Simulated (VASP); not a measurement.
All values below come from PBEsol GGA, VASP's PBE PAW potentials (set 64) (plane waves; VASP 6.6.1).

VASP input:

**INCAR**
```
! general
SYSTEM              = GaP
PREC                = Accurate
ENCUT               = 500
LREAL               = .FALSE.
LASPH               = .TRUE.

! electronic loop
EDIFF               = 1E-6
NELM                = 100
ALGO                = Normal
LMAXMIX             = 4

! smearing
ISMEAR              = 0
SIGMA               = 0.05

! functional
GGA                 = PS

! ions
IBRION              = 2
NSW                 = 30
ISIF                = 3
EDIFFG              = -0.01

! output
LWAVE               = .FALSE.
LCHARG              = .FALSE.

! other
LATTICE_CONSTRAINTS = .FALSE. .FALSE. .TRUE.
```

File POSCAR:
```
GaP
1
    5.3643637791     0.0000000000     0.0000000000
    0.0000000000     3.8470111874     0.0000000000
    0.0000000000     0.0000000000     3.8630567493
Ga P
2 2
Direct
  0.0003143772   1.0000000000   0.0000000000
  0.5003143772   0.5000000000   0.5000000000
  0.2496856228   1.0000000000   0.5000000000
  0.7496856228   0.5000000000   1.0000000000
```

### KPOINTS
```
Automatic mesh
0
Gamma
4 6 6
0 0 0
```

POTCAR, in this order: Ga_d P (PBE.64 set). Program: vasp_std.

Output of the run:

File OUTCAR:
```
 ion  position               nearest neighbor table
   1  0.000  0.000  0.000-   4 2.35   4 2.35   3 2.35   3 2.35
   2  0.500  0.500  0.500-   3 2.35   3 2.35   4 2.35   4 2.35
   3  0.250  0.000  0.500-   2 2.35   2 2.35   1 2.35   1 2.35
   4  0.750  0.500  0.000-   1 2.35   1 2.35   2 2.35   2 2.35
  LATTYP: Found a simple orthorhombic cell.
 ALAT       =     3.8470111874
 B/A-ratio  =     1.0041709164
 C/A-ratio  =     1.3944237533
 Subroutine PRICEL returns following result:
  LATTYP: Found a body centered orthorhombic cell.
 ALAT       =     3.8470111874
 B/A-ratio  =     1.0041709164
 C/A-ratio  =     1.3944237533
 Subroutine GETGRP returns: Found  4 space group operations
The static configuration has the point symmetry C_2v.
The dynamic configuration has the point symmetry C_2v.
 Subroutine INISYM returns: Found  4 space group operations
 Subroutine IBZKPT returns following result:
 Found     48 irreducible k-points:

 Following reciprocal coordinates:
            Coordinates               Weight
  0.000000  0.000000  0.000000      1.000000
  0.250000  0.000000  0.000000      2.000000
...
```

OSZICAR:
```
       N       E                     dE             d eps       ncg     rms          rms(c)
DAV:   1     0.228153598623E+03    0.22815E+03   -0.17635E+04  2160   0.237E+03
DAV:   2     0.451193797724E+01   -0.22364E+03   -0.21863E+03  2284   0.462E+02
DAV:   3    -0.196113069701E+02   -0.24123E+02   -0.23890E+02  2490   0.126E+02
DAV:   4    -0.203966240312E+02   -0.78532E+00   -0.78417E+00  2712   0.237E+01
DAV:   5    -0.204141212682E+02   -0.17497E-01   -0.17486E-01  2660   0.314E+00    0.597E+00
DAV:   6    -0.199122003658E+02    0.50192E+00   -0.10060E+00  3032   0.168E+01    0.360E+00
DAV:   7    -0.198353463614E+02    0.76854E-01   -0.39798E-01  2510   0.403E+00    0.138E+00
DAV:   8    -0.198313647477E+02    0.39816E-02   -0.69858E-02  2582   0.388E+00    0.250E-01
DAV:   9    -0.198310028265E+02    0.36192E-03   -0.89956E-03  2630   0.190E+00    0.681E-02
DAV:  10    -0.198310455749E+02   -0.42748E-04   -0.99121E-04  2668   0.343E-01    0.359E-02
DAV:  11    -0.198311082259E+02   -0.62651E-04   -0.22774E-04  2744   0.145E-01    0.247E-02
DAV:  12    -0.198311045375E+02    0.36884E-05   -0.32319E-05  2530   0.495E-02    0.208E-02
DAV:  13    -0.198311047094E+02   -0.17183E-06   -0.60121E-07  1630   0.666E-03
   1 F= -.19831105E+02 E0= -.19831105E+02  d E =-.198311E+02
```

OUTCAR:
```
------------------------ aborting loop because EDIFF is reached ----------------------------------------
  FORCE on cell =-STRESS in cart. coord.  units (eV):
  Direction    XX          YY          ZZ          XY          YZ          ZX
  --------------------------------------------------------------------------------------
  Total        0.6208523      0.2512150     -0.0247374      0.0000000      0.0000000      0.0000000
  in kB       12.4774572      5.0487451     -0.4971549      0.0000000      0.0000000      0.0000000
  external PRESSURE =       5.6763491 kB  Pullay stress =       0.0000000 kB
  volume of cell :       79.72
      direct lattice vectors                 reciprocal lattice vectors
     5.364363779  0.000000000  0.000000000     0.186415396  0.000000000  0.000000000
     0.000000000  3.847011187  0.000000000     0.000000000  0.259942057  0.000000000
     0.000000000  0.000000000  3.863056749     0.000000000  0.000000000  0.258862363
  FREE ENERGIE OF THE ION-ELECTRON SYSTEM (eV)
  ---------------------------------------------------
  free  energy   TOTEN  =       -19.8311047094 eV

  energy  without entropy=      -19.8311047094  energy(sigma->0) =      -19.83110471

 reached required accuracy - stopping structural energy minimisation
```
(Selected blocks of OUTCAR.)

The compound is GaP in the zinc blende structure. This cell is a bulk model of a strained (110) film, without vacuum: the in-plane lengths are held at 5.364 Å and 3.847 Å, compressed along the first, and only the third, out-of-plane length may relax.
